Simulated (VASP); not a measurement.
Here is the system:

```xyz
4
Lattice="2.0323 -3.5200 0.0000 2.0323 3.5200 0.0000 0.0000 0.0000 5.5614" Properties=species:S:1:pos:R:3 pbc="T T T"
Mn     2.0323     3.5200     2.7807
Mn     2.0323     3.5200     0.0000
Sb     2.0323     1.1733     1.3904
Sb     2.0323    -1.1733     4.1711
```
Starting moments (μB, in the order of the record's atoms Mn Mn Sb Sb): 3.3 3.3 -0.1 -0.1.

Level of theory: TPSS meta-GGA, VASP's PBE PAW potentials (set 64) (plane waves; VASP). Settings: 520 eV cut-off, 10×10×6 Γ-centred mesh, tetrahedra with Blöchl corrections, potentials Mn_pv Sb.

Q: Give the spin-up energies of bands 11 to 24 at the high-symmetry points, in eV from the Fermi level.

A: 
```csv
band,Γ,M,K,A,L,H
11,-4.18,-3.91,-4.66,-3.52,-3.50,-4.65
12,-3.47,-3.59,-3.53,-3.52,-3.50,-4.65
13,-3.17,-3.24,-3.53,-3.26,-3.19,-3.23
14,-3.17,-3.09,-2.95,-3.26,-3.19,-3.23
15,-2.76,-2.73,-2.56,-2.71,-2.59,-2.73
16,-2.76,-2.58,-2.56,-2.71,-2.59,-2.73
17,-1.87,-2.49,-2.13,-2.71,-2.43,-2.38
18,-1.87,-2.46,-2.00,-2.71,-2.43,-2.38
19,-0.31,-2.06,-2.00,-0.34,-2.29,-1.82
20,0.54,-1.88,-1.87,-0.34,-2.29,-1.82
21,0.54,-1.88,-0.76,1.94,0.15,-1.72
22,2.47,-0.65,-0.76,1.94,0.15,-1.72
23,2.47,0.96,0.29,1.94,1.44,3.44
24,2.91,3.45,0.29,1.94,1.44,3.44
```

Q: Give the spin-down energies of bands 11 to 24 at the high-symmetry points, in eV from the Fermi level.

A: 
```csv
band,Γ,M,K,A,L,H
11,-2.77,-3.01,-3.75,-1.86,-2.27,-4.28
12,-1.16,-2.58,-2.56,-1.86,-2.27,-4.28
13,-0.13,-2.41,-2.56,-1.86,-1.69,-1.36
14,-0.13,-2.26,-2.03,-1.86,-1.69,-1.36
15,0.22,-1.32,-0.41,0.49,0.25,0.33
16,0.22,0.38,0.56,0.49,0.25,0.33
17,0.61,0.64,0.56,0.49,0.80,0.68
18,0.61,0.71,0.68,0.49,0.80,0.68
19,1.59,0.89,1.33,0.90,0.82,1.09
20,1.59,1.48,1.33,0.90,0.82,1.09
21,2.71,1.67,1.67,3.21,2.04,1.46
22,2.81,1.96,1.67,3.21,2.04,1.46
23,3.06,3.26,2.42,3.21,3.07,4.46
24,4.10,4.71,2.42,3.21,3.07,4.46
```

It has no gap at this level: it comes out as a metal or semimetal.

The compound is MnSb in the NiAs type structure. It was relaxed first, which changed the volume by -7 %.
